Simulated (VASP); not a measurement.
Calculation: PBE GGA, VASP's PBE PAW potentials (set 64) (plane waves; VASP).

A VASP calculation is set up with these files.

### POSCAR
```
Te
1
    2.1980610000    -3.9243150000     0.0000000000
    2.1980610000     3.9243150000     0.0000000000
    0.0000000000     0.0000000000     5.9641020000
Te
3
Direct
  0.0000000000   0.2630000000   0.6666670000
  0.7370000000   0.7370000000   0.0000000000
  0.2763000000   0.0133000000   0.3333330000
```

INCAR:
```
SYSTEM=Te
PREC=Accurate; ENCUT=400; LREAL=.False.
LASPH=.True.
EDIFF=1E-6; NELM=100; ALGO=Normal
LMAXMIX=4
ISMEAR=0; SIGMA=0.05
GGA=PE
ISIF=2
LWAVE=.False.; LCHARG=.False.
```

**KPOINTS**
```
Automatic mesh
0
Gamma
5 5 4
0 0 0
```

POTCAR, in this order: Te (PBE.64 set). Program: vasp_std.

Q: What does the run give for the energy per atom (σ→0), pressure, largest force?

A: 
| Quantity | Result |
|---|---|
| energy per atom (σ→0) | -3135 meV/atom |
| pressure | 13.1 kbar |
| largest force | 0.283 eV/Å |

File OSZICAR:
```
...
DAV:   6    -0.940914904491E+01    0.17035E-01   -0.20315E-02  1416   0.969E-01    0.769E+00
DAV:   7    -0.940677234860E+01    0.23767E-02   -0.43519E-02  1411   0.146E+00    0.302E-01
DAV:   8    -0.940605569180E+01    0.71666E-03   -0.80021E-03  1356   0.575E-01    0.164E-01
DAV:   9    -0.940609193495E+01   -0.36243E-04   -0.22416E-04  1699   0.115E-01    0.107E-01
DAV:  10    -0.940613363595E+01   -0.41701E-04   -0.53703E-05  1351   0.530E-02    0.243E-02
DAV:  11    -0.940612862181E+01    0.50141E-05   -0.18349E-05  1386   0.289E-02    0.118E-02
DAV:  12    -0.940612892053E+01   -0.29872E-06   -0.16407E-06   843   0.870E-03
   1 F= -.94061289E+01 E0= -.94061289E+01  d E =-.219150E-11
```

The compound is trigonal Te, distorted on purpose: the cell is sheared slightly off its hexagonal shape (γ = 121.5°), and the third atom is displaced from its ideal site. Neither cell nor atoms were relaxed, so the pressure and forces are those of the distorted crystal.
